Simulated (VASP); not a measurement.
Method: PBE GGA with D3 dispersion (Becke-Johnson damping), VASP's PBE PAW potentials (set 64) (plane waves; VASP 6.6.1).

VASP input:

**KPOINTS**
```
Regular mesh
0
gamma
 12 12 1
0 0 0
```

**POSCAR**
```
PtSe2, 3 layers
1
    3.7486632987    -0.0000000000     0.0000000000
   -1.8743316494     3.2464376752     0.0000000000
   -0.0000000000    -0.0000000000    28.4652339584
Se Pt
6 3
Direct
  0.6666670000   0.3333330000   0.2819138780
  0.3333330000   0.6666670000   0.3730669933
  0.6666670000   0.3333330000   0.4546474536
  0.3333330000   0.6666670000   0.5453525464
  0.6666670000   0.3333330000   0.6269330067
  0.3333330000   0.6666670000   0.7180861220
  0.0000000000   0.0000000000   0.3280084570
  0.0000000000   0.0000000000   0.5000000000
  0.0000000000   0.0000000000   0.6719915430
```

**INCAR**
```
! general
SYSTEM  = PtSe2, 3 layers
PREC    = Normal
ENCUT   = 400   ! plane-wave cut-off (eV)
LREAL   = .FALSE.
LASPH   = .TRUE.
SYMPREC = 1E-4

! electronic loop
EDIFF   = 1E-6   ! SCF stop (eV)
NELM    = 100   ! most electronic steps
NELMIN  = 4
ALGO    = Normal   ! blocked Davidson
LMAXMIX = 6   ! l cut-off of mixed one-centre charges

! smearing
ISMEAR  = 0   ! Gaussian
SIGMA   = 0.05

! functional
GGA     = PE   ! PBE
IVDW    = 12   ! D3, Becke-Johnson

! output
LWAVE   = .TRUE.
LCHARG  = .FALSE.
LORBIT  = 11   ! lm-projected
LVHAR   = .TRUE.
```

POTCAR, in this order: Se Pt (PBE.64 set). Program: vasp_std. Read from the step before: WAVECAR.

Output of the run:

**OSZICAR**
```
       N       E                     dE             d eps       ncg     rms          rms(c)
DAV:   1    -0.426787888017E+02   -0.42679E+02   -0.54706E-03  1489   0.897E-01    0.443E-02
DAV:   2    -0.426787428885E+02    0.45913E-04   -0.13595E-03  1871   0.280E-01    0.441E-02
DAV:   3    -0.426786644854E+02    0.78403E-04   -0.22273E-04  1900   0.124E-01    0.663E-03
DAV:   4    -0.426786659622E+02   -0.14767E-05   -0.24612E-05  1680   0.321E-02    0.508E-03
DAV:   5    -0.426786659966E+02   -0.34444E-07   -0.55082E-07   741   0.451E-03
   1 F= -.46446152E+02 E0= -.46444721E+02  d E =-.286220E-02
```

OUTCAR:
```
------------------------ aborting loop because EDIFF is reached ----------------------------------------
 Edisp (eV)   -3.76749
  FORCE on cell =-STRESS in cart. coord.  units (eV):
  Direction    XX          YY          ZZ          XY          YZ          ZX
  --------------------------------------------------------------------------------------
  Total      -0.12028    -0.12028    -0.05251     0.00000     0.00000     0.00000
  in kB      -0.55628    -0.55628    -0.24285     0.00000     0.00000     0.00000
  external pressure =       -0.45 kB  Pullay stress =        0.00 kB
  volume of cell :      346.42
      direct lattice vectors                 reciprocal lattice vectors
     3.748663299  0.000000000  0.000000000     0.266761755  0.154014970  0.000000000
    -1.874331649  3.246437675  0.000000000     0.000000000  0.308029939  0.000000000
     0.000000000  0.000000000 28.465233958     0.000000000  0.000000000  0.035130574
 POSITION                                       TOTAL-FORCE (eV/Angst)
 -----------------------------------------------------------------------------------
      1.87433      1.08214      8.02474        -0.000000      0.000000     -0.018479
     -0.00000      2.16429     10.61944        -0.000000     -0.000000     -0.008610
      1.87433      1.08214     12.94165         0.000000      0.000000     -0.019736
     -0.00000      2.16429     15.52359         0.000000     -0.000000      0.019736
      1.87433      1.08214     17.84579         0.000000     -0.000000      0.008610
     -0.00000      2.16429     20.44049        -0.000000     -0.000000      0.018479
      0.00000      0.00000      9.33684        -0.000000      0.000000      0.028059
      0.00000      0.00000     14.23262        -0.000000     -0.000000      0.000000
      0.00000      0.00000     19.12840        -0.000000      0.000000     -0.028059
 -----------------------------------------------------------------------------------
    total drift:                                0.000000      0.000000      0.000000
  FREE ENERGIE OF THE ION-ELECTRON SYSTEM (eV)
  ---------------------------------------------------
  free  energy   TOTEN  =       -46.4461524856 eV

  energy  without entropy=      -46.4432902837  energy(sigma->0) =      -46.44472138

 total charge

# of ion       s       p       d       tot
------------------------------------------
    1        1.478   2.241   0.055   3.774
    2        1.486   2.226   0.070   3.782
    3        1.487   2.225   0.069   3.782
    4        1.487   2.225   0.069   3.782
    5        1.486   2.226   0.070   3.782
    6        1.478   2.241   0.055   3.774
    7        0.673   0.684   8.005   9.363
    8        0.677   0.685   8.022   9.384
    9        0.673   0.684   8.005   9.363
--------------------------------------------------
tot         10.927  15.438  24.420  50.786
```
(Selected blocks of OUTCAR.)

The cell is a sheet with vacuum, built from PtSe2 (1T layered).
